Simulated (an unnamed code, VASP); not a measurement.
**HfHF3: VASP beside the unnamed code**

```
Hf H F
1.0
     3.72207    0.00000    0.00000
     0.00000    3.72207    0.00000
     0.00000    0.00000    4.18307
Hf H F
1 1 3
Cartesian
  1.8610 1.8610 2.0915
  0.0000 0.0000 0.0000
  0.0000 0.0000 2.0915
  0.0000 1.8610 0.0000
  1.8610 0.0000 0.0000
```

Change from the starting cell: species swapped into the KCrF3 type (P4/mmm, No. 123).

Alike in both runs: task relaxation of cell and atoms; functional PBE; k mesh 6 × 6 × 4; occupations gaussian, width 0.1 eV; no spin polarisation.

|  | VASP | unnamed code |
| --- | --- | --- |
| version | VASP 6.6.1 | unnamed code |
| potentials or method | VASP PAW PBE potentials, release 64 (Hf_pv, H, F) | scalar-relativistic, plane waves, PAW |
| plane-wave cutoff (eV) | 600 | 420 |
| valence electrons in the cell | 32 | 48 |

VASP gave:

| Quantity | Value |
| --- | --- |
| gap on the k mesh at the Fermi level, each at its own relaxed structure (eV) | none |
| relaxed volume (Å³/atom) | 9.15 |
| relaxed cell length with the largest relative difference (Å) | 3.942 |
| energy change over the relaxation (meV/atom) | -172 |

**Question.** Estimate the unnamed code's values.

**Answer.** gap on the k mesh at the Fermi level, each at its own relaxed structure (eV): none; relaxed volume (Å³/atom): 9.33; relaxed cell length with the largest relative difference (Å): 3.981; energy change over the relaxation (meV/atom): -151.

A gap of «none» marks a metal or a gap that the smearing closes. The two sets of potentials don't hold the same shells in valence.

Caveats: the k mesh is coarse (spacing up to 0.38 Å⁻¹), so the values aren't converged; the volume moved by over 15 % (VASP). Spin-orbit coupling is left out, which matters for the levels of Hf.

Time and hardware:

- unnamed code: 22 s of wall time on 1 thread of an Arm Neoverse V1, started by `dft run input.yaml --threads 1 --pin off --max-ram 2560MiB --backend cpu --events-out ev --progress --plain --runs-dir out`.

Each run was timed once on a shared host, so it is rough. The unnamed code's time covers its whole relaxation, of 7 steps. The unnamed code was a development build.
